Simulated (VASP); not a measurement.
The input below asks for the HSE06 screened hybrid (exact exchange on a k-mesh reduced by 3x3x1) with D3 dispersion (Becke-Johnson damping), VASP's PBE PAW potentials (set 64) (plane waves; VASP).

VASP input:

**POSCAR**
```
WSe2, 2 layers
1
    3.2781587181    -0.0000000000     0.0000000000
   -1.6390793590     2.8389684009    -0.0000000000
    0.0000000000    -0.0000000000    25.8526975480
W Se
2 4
Direct
  0.6666670000   0.3333330000   0.3745896443
  0.3333330000   0.6666670000   0.6254103557
  0.3333330000   0.6666670000   0.4397271553
  0.3333330000   0.6666670000   0.3094517478
  0.6666670000   0.3333330000   0.6905482522
  0.6666670000   0.3333330000   0.5602728447
```

### KPOINTS
```
Automatic mesh
0
Gamma
12 12 1
0 0 0
```

### INCAR
```
AEXX = 0.25
ALGO = Normal
EDIFF = 1E-5
ENCUT = 400
GGA = PE
HFSCREEN = 0.2
ISIF = 0
ISMEAR = 0
ISYM = 3
IVDW = 12
LASPH = .TRUE.
LCHARG = .FALSE.
LHFCALC = .TRUE.
LMAXMIX = 6
LREAL = .FALSE.
LVHAR = .TRUE.
LWAVE = .FALSE.
NELM = 50
NELMIN = 4
NKREDX = 3
NKREDY = 3
PREC = Normal
PRECFOCK = Fast
SIGMA = 0.05
SYMPREC = 1E-4
SYSTEM = WSe2, 2 layers
```

POTCAR, in this order: W Se (PBE.64 set). Program: vasp_std. Read from the step before: WAVECAR.

Output of the run:

File stdout:
```
 POSCAR found type information on POSCAR W Se
 POSCAR found :  2 types and       6 ions
 Reading from existing POTCAR
 Reading from existing POTCAR

 -----------------------------------------------------------------------------
|                                                                             |
|     EEEEEEE  RRRRRR   RRRRRR   OOOOOOO  RRRRRR      ###     ###     ###     |
|     E        R     R  R     R  O     O  R     R     ###     ###     ###     |
|     E        R     R  R     R  O     O  R     R     ###     ###     ###     |
|     EEEEE    RRRRRR   RRRRRR   O     O  RRRRRR       #       #       #      |
|     E        R   R    R   R    O     O  R   R                               |
|     E        R    R   R    R   O     O  R    R      ###     ###     ###     |
|     EEEEEEE  R     R  R     R  OOOOOOO  R     R     ###     ###     ###     |
|                                                                             |
|     Unsupported xc functional, please specify VDW_S6, VDW_S8, VDW_A1        |
|     and VDW_A2 in the INCAR file.                                           |
|                                                                             |
|       ---->  I REFUSE TO CONTINUE WITH THIS SICK JOB ... BYE!!! <----       |
|                                                                             |
 -----------------------------------------------------------------------------
```

VASP stops with an error: Unsupported xc functional, please specify VDW_S6, VDW_S8, VDW_A1 and VDW_A2 in the INCAR file. ----> I REFUSE TO CONTINUE WITH THIS SICK JOB ... BYE!!! <----

The input also asks for exact exchange on a reduced mesh (NKRED), but the run stops before any electronic step.

The cell is a sheet with vacuum, built from WSe2 (2H layered).
